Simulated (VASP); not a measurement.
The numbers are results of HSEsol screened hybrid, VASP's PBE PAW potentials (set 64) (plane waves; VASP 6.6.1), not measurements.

VASP ran on this input.

### INCAR
```
PRECFOCK = Fast
ISMEAR = 0
AEXX = 0.25
ISIF = 2
GGA = PS
LMAXMIX = 6
EDIFF = 1E-6
LASPH = T   ! aspherical one-centre terms
ISYM = 3
LWAVE = F
LHFCALC = T
PREC = Accurate
ALGO = Normal   ! blocked Davidson
LCHARG = F
SIGMA = 0.05
HFSCREEN = 0.2
SYSTEM = HgS
ENCUT = 520   ! plane-wave cut-off (eV)
NELM = 60   ! most electronic steps
LREAL = F   ! projection in real space or not
```

POSCAR:
```
HgS
1
    0.0000000000     2.9699644269     2.9699644269
    2.9699644269     0.0000000000     2.9699644269
    2.9699644269     2.9699644269     0.0000000000
Hg S
1 1
Direct
  0.0000000000   0.0000000000   0.0000000000
  0.2500000000   0.2500000000   0.2500000000
```

### KPOINTS
```
Automatic mesh
0
Gamma
6 6 6
0 0 0
```

POTCAR, in this order: Hg S (PBE.64 set). Program: vasp_std. Read from the step before: WAVECAR.

Output

**OUTCAR**
```
 ion  position               nearest neighbor table
   1  0.000  0.000  0.000-   2 2.57   2 2.57   2 2.57   2 2.57
   2  0.250  0.250  0.250-   1 2.57   1 2.57   1 2.57   1 2.57
  LATTYP: Found a face centered cubic cell.
 ALAT       =     5.9399288538
 Subroutine PRICEL returns:
 Original cell was already a primitive cell.
 Subroutine GETGRP returns: Found 24 space group operations
The static configuration has the point symmetry T_d .
The dynamic configuration has the point symmetry T_d .
 Subroutine INISYM returns: Found 24 space group operations
 Subroutine IBZKPT returns following result:
 Found     16 irreducible k-points:

 Following reciprocal coordinates:
            Coordinates               Weight
  0.000000  0.000000  0.000000      1.000000
  0.166667  0.000000  0.000000      8.000000
  0.333333  0.000000  0.000000      8.000000
  0.500000  0.000000  0.000000      4.000000
  0.166667  0.166667  0.000000      6.000000
  0.333333  0.166667  0.000000     24.000000
  0.500000  0.166667  0.000000     24.000000
 -0.333333  0.166667  0.000000     24.000000
 -0.166667  0.166667  0.000000     12.000000
...
```

File OSZICAR:
```
       N       E                     dE             d eps       ncg     rms          rms(c)
DAV:   1    -0.640651386833E+01   -0.64065E+01   -0.37920E-01   421   0.767E+00    0.206E+00
DAV:   2    -0.641063819129E+01   -0.41243E-02   -0.36273E-02   466   0.245E+00    0.113E+00
DAV:   3    -0.641012742182E+01    0.51077E-03   -0.39151E-03   476   0.805E-01    0.700E-01
DAV:   4    -0.641000340373E+01    0.12402E-03   -0.39655E-04   461   0.199E-01    0.420E-01
DAV:   5    -0.640993578033E+01    0.67623E-04   -0.34502E-05   451   0.612E-02    0.254E-01
DAV:   6    -0.640991928605E+01    0.16494E-04   -0.17364E-05   436   0.382E-02    0.155E-01
DAV:   7    -0.640991409712E+01    0.51889E-05   -0.29204E-06   426   0.175E-02    0.949E-02
DAV:   8    -0.640991221596E+01    0.18812E-05   -0.83915E-07   228   0.943E-03    0.576E-02
DAV:   9    -0.640991171216E+01    0.50380E-06   -0.50814E-07   223   0.638E-03
   1 F= -.64099117E+01 E0= -.64099113E+01  d E =-.741846E-06
```

**OUTCAR**
```
------------------------ aborting loop because EDIFF is reached ----------------------------------------
  FORCE on cell =-STRESS in cart. coord.  units (eV):
  Direction    XX          YY          ZZ          XY          YZ          ZX
  --------------------------------------------------------------------------------------
  Total       -0.8067247     -0.8067247     -0.8067247     -0.0000000     -0.0000000      0.0000000
  in kB      -24.6690362    -24.6690362    -24.6690362     -0.0000000     -0.0000000      0.0000000
  external PRESSURE =     -24.6690362 kB  Pullay stress =       0.0000000 kB
  volume of cell :       52.39
      direct lattice vectors                 reciprocal lattice vectors
     0.000000000  2.969964427  2.969964427    -0.168352185  0.168352185  0.168352185
     2.969964427  0.000000000  2.969964427     0.168352185 -0.168352185  0.168352185
     2.969964427  2.969964427  0.000000000     0.168352185  0.168352185 -0.168352185
  FREE ENERGIE OF THE ION-ELECTRON SYSTEM (eV)
  ---------------------------------------------------
  free  energy   TOTEN  =        -6.4099117122 eV

  energy  without entropy=       -6.4099109703  energy(sigma->0) =       -6.40991134

  exchange ACFDT corr.  =         0.00000000  see jH, gK, PRB 81, 115126
```
(Selected blocks of OUTCAR.)

The compound is HgS in the zinc blende structure, metacinnabar; cinnabar is the stable form. This cell is one point of a volume scan, at 0.97 of the reference volume. The cell's shape comes from a PBE relaxation.
